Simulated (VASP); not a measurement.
VASP ran on this input.

**INCAR**
```
SYSTEM = CdSe
PREC = Accurate
ENCUT = 400
EDIFF = 1E-6
NELM = 100
ALGO = Normal
LREAL = .FALSE.
LASPH = .TRUE.
ISMEAR = 0
SIGMA = 0.05
GGA = PE
LMAXMIX = 4
LWAVE = .FALSE.
LCHARG = .FALSE.
ISIF = 2
IBRION = 2
NSW = 0
EDIFFG = -0.01
```

**KPOINTS**
```
Automatic mesh
0
Gamma
6 6 6
0 0 0
```

POSCAR:
```
CdSe
1
    0.0000000000     3.0250000000     3.0250000000
    3.0250000000     0.0000000000     3.0250000000
    3.0250000000     3.0250000000     0.0000000000
Cd Se
1 1
Direct
 -0.0115702479   0.0115702479   0.0280991736
  0.2500000000   0.2500000000   0.2500000000
```

POTCAR, in this order: Cd Se (PBE.64 set). Program: vasp_std.

The run wrote:

### standard output
```
 POSCAR found type information on POSCAR CdSe
 POSCAR found :  2 types and       2 ions
 Reading from existing POTCAR
 Reading from existing POTCAR
 LDA part: xc-table for (Slater+PW92), standard interpolation
 POSCAR, INCAR and KPOINTS ok, starting setup
 WAVECAR not read
 entering main loop
       N       E                     dE             d eps       ncg     rms          rms(c)
DAV:   1     0.931284663866E+02    0.93128E+02   -0.77516E+03  2944   0.101E+03
DAV:   2    -0.205542487298E+01   -0.95184E+02   -0.91716E+02  3432   0.268E+02
DAV:   3    -0.575935888905E+01   -0.37039E+01   -0.36970E+01  3332   0.554E+01
DAV:   4    -0.577623628879E+01   -0.16877E-01   -0.16876E-01  3342   0.371E+00
DAV:   5    -0.577634084040E+01   -0.10455E-03   -0.10455E-03  3307   0.263E-01    0.690E+00
DAV:   6    -0.541629583557E+01    0.36005E+00   -0.67288E-01  4039   0.111E+01    0.529E+00
DAV:   7    -0.539280815958E+01    0.23488E-01   -0.17758E-01  3287   0.324E+00    0.221E+00
DAV:   8    -0.539352018269E+01   -0.71202E-03   -0.17182E-02  3062   0.197E+00    0.260E-01
DAV:   9    -0.539361514750E+01   -0.94965E-04   -0.22162E-03  3392   0.733E-01    0.576E-02
DAV:  10    -0.539368235799E+01   -0.67210E-04   -0.24742E-04  3037   0.236E-01    0.459E-02
DAV:  11    -0.539372684931E+01   -0.44491E-04   -0.76358E-05  2962   0.691E-02    0.133E-02
DAV:  12    -0.539372652579E+01    0.32352E-06   -0.64578E-06  3627   0.396E-02
   1 F= -.53937265E+01 E0= -.53937265E+01  d E =-.197155E-10
```

OUTCAR:
```
------------------------ aborting loop because EDIFF is reached ----------------------------------------
  FORCE on cell =-STRESS in cart. coord.  units (eV):
  Direction    XX          YY          ZZ          XY          YZ          ZX
  --------------------------------------------------------------------------------------
  Total        1.3442804      1.4636195      1.4903503      0.1191383      0.9363548      0.3989700
  in kB       38.9040056     42.3577251     43.1313256      3.4479098     27.0984786     11.5463480
  external PRESSURE =      41.4643521 kB  Pullay stress =       0.0000000 kB
  volume of cell :       55.36
      direct lattice vectors                 reciprocal lattice vectors
     0.000000000  3.025000000  3.025000000    -0.165289256  0.165289256  0.165289256
     3.025000000  0.000000000  3.025000000     0.165289256 -0.165289256  0.165289256
     3.025000000  3.025000000  0.000000000     0.165289256  0.165289256 -0.165289256
  FREE ENERGIE OF THE ION-ELECTRON SYSTEM (eV)
  ---------------------------------------------------
  free  energy   TOTEN  =        -5.3937265258 eV

  energy  without entropy=       -5.3937265258  energy(sigma->0) =       -5.39372653
```
(Selected blocks of OUTCAR.)

Question: Read input and log: which fault does this run have?
(A) NSW = 0, so the ions never move
(B) NSW is too small for the relaxation to finish
(C) a hybrid functional was run with ALGO = VeryFast
(D) the mesh has unequal divisions along equivalent axes and breaks the lattice's symmetry

Answer: A, NSW = 0, so the ions never move. The run ends without an error. Against the sound run, the energy per atom (σ→0) rises by 0.023 eV/atom; the pressure rises by 0.40 GPa; the band gap drops by 0.03 eV.

To mend it, set NSW = 40.

The mended run (PBE GGA, plane waves, VASP's PBE PAW potentials (set 64)) converges, and its OSZICAR ends with
```
   6 F= -.54396346E+01 E0= -.54396346E+01  d E =-.272193E-04
```

The compound is CdSe in the zinc blende structure, whereas wurtzite is the usual form. The cell was not relaxed at this level, atoms are displaced from their ideal sites.
